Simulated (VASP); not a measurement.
Method: RPBE GGA, VASP's PBE PAW potentials (set 64) (plane waves; VASP).

A VASP calculation is set up with these files.

INCAR:
```
SYSTEM = Mg2Ge
PREC = Accurate
ENCUT = 520
EDIFF = 1E-6
NELM = 100
ALGO = Normal
LREAL = .FALSE.
LASPH = .TRUE.
ISMEAR = 0
SIGMA = 0.05
GGA = RP
LMAXMIX = 4
LWAVE = .FALSE.
LCHARG = .FALSE.
IBRION = 2
ISIF = 3
NSW = 60
EDIFFG = -0.02
```

### KPOINTS
```
Automatic mesh
0
Gamma
6 6 6
0 0 0
```

**POSCAR**
```
Mg2Ge
1
   -0.0000000000     3.2315081440     3.2315081440
    3.2315081440     0.0000000000     3.2315081440
    3.2315081440     3.2315081440    -0.0000000000
Mg Ge
2 1
Direct
  0.2500000000   0.2500000000   0.2500000000
  0.7500000000   0.7500000000   0.7500000000
  1.0000000000   1.0000000000   0.0000000000
```

POTCAR, in this order: Mg Ge_d (PBE.64 set). Program: vasp_std.

Output

**OSZICAR**
```
       N       E                     dE             d eps       ncg     rms          rms(c)
DAV:   1     0.765885938248E+02    0.76589E+02   -0.90716E+03   436   0.225E+03
DAV:   2     0.244263105277E+01   -0.74146E+02   -0.70892E+02   426   0.425E+02
DAV:   3    -0.776870432543E+01   -0.10211E+02   -0.10052E+02   511   0.101E+02
DAV:   4    -0.807408547589E+01   -0.30538E+00   -0.30528E+00   471   0.187E+01
DAV:   5    -0.808135905325E+01   -0.72736E-02   -0.72733E-02   532   0.307E+00    0.329E+00
DAV:   6    -0.769862785151E+01    0.38273E+00   -0.55893E-01   511   0.425E+00    0.176E+00
DAV:   7    -0.762492899600E+01    0.73699E-01   -0.29875E-01   511   0.387E+00    0.566E-01
DAV:   8    -0.762830491490E+01   -0.33759E-02   -0.20820E-02   496   0.244E+00    0.132E-01
DAV:   9    -0.762842012420E+01   -0.11521E-03   -0.16352E-03   521   0.749E-01    0.288E-02
DAV:  10    -0.762848733273E+01   -0.67209E-04   -0.12739E-04   441   0.888E-02    0.137E-02
DAV:  11    -0.762850496218E+01   -0.17629E-04   -0.38727E-05   466   0.574E-02    0.383E-03
DAV:  12    -0.762850551336E+01   -0.55117E-06   -0.30662E-06   506   0.196E-02
   1 F= -.76285055E+01 E0= -.76284971E+01  d E =-.762851E+01
       N       E                     dE             d eps       ncg     rms          rms(c)
DAV:   1    -0.763085640278E+01   -0.23514E-02   -0.30288E-02   521   0.327E+00    0.262E-01
DAV:   2    -0.762920684379E+01    0.16496E-02   -0.28072E-03   506   0.935E-01    0.133E-01
DAV:   3    -0.762875644381E+01    0.45040E-03   -0.61214E-04   511   0.381E-01    0.413E-02
DAV:   4    -0.762870394693E+01    0.52497E-04   -0.45675E-05   481   0.114E-01    0.154E-02
DAV:   5    -0.762870163705E+01    0.23099E-05   -0.13294E-06   391   0.117E-02    0.555E-03
DAV:   6    -0.762870140084E+01    0.23622E-06   -0.21826E-07   223   0.915E-03
   2 F= -.76287014E+01 E0= -.76286941E+01  d E =-.195887E-03
```

OUTCAR:
```
------------------------ aborting loop because EDIFF is reached ----------------------------------------
  FORCE on cell =-STRESS in cart. coord.  units (eV):
  Direction    XX          YY          ZZ          XY          YZ          ZX
  --------------------------------------------------------------------------------------
  Total        0.0226992      0.0226992      0.0226992     -0.0000000      0.0000000     -0.0000000
  in kB        0.5368979      0.5368979      0.5368979     -0.0000000      0.0000000     -0.0000000
  external PRESSURE =       0.5368979 kB  Pullay stress =       0.0000000 kB
  volume of cell :       67.74
      direct lattice vectors                 reciprocal lattice vectors
     0.000000000  3.235440319  3.235440319    -0.154538471  0.154538471  0.154538471
     3.235440319  0.000000000  3.235440319     0.154538471 -0.154538471  0.154538471
     3.235440319  3.235440319  0.000000000     0.154538471  0.154538471 -0.154538471
  FREE ENERGIE OF THE ION-ELECTRON SYSTEM (eV)
  ---------------------------------------------------
  free  energy   TOTEN  =        -7.6287014008 eV

  energy  without entropy=       -7.6286868122  energy(sigma->0) =       -7.62869411

 reached required accuracy - stopping structural energy minimisation
```
(Selected blocks of OUTCAR.)

CONTCAR:
```
Mg2Ge
   1.00000000000000
     0.0000000000000000    3.2354403185775942    3.2354403185775942
     3.2354403185775942    0.0000000000000000    3.2354403185775942
     3.2354403185775942    3.2354403185775942    0.0000000000000000
  Mg              Ge
     2     1
Direct
     0.2500000000000000    0.2500000000000000    0.2500000000000000
     0.7500000000000000    0.7500000000000000    0.7500000000000000
     0.0000000000000000    0.0000000000000000    1.0000000000000000
```

The compound is Mg2Ge in the antifluorite structure. This run relaxes it. Symmetry was kept, so distortions that lower it aren't found. The start is the result of an earlier pass.
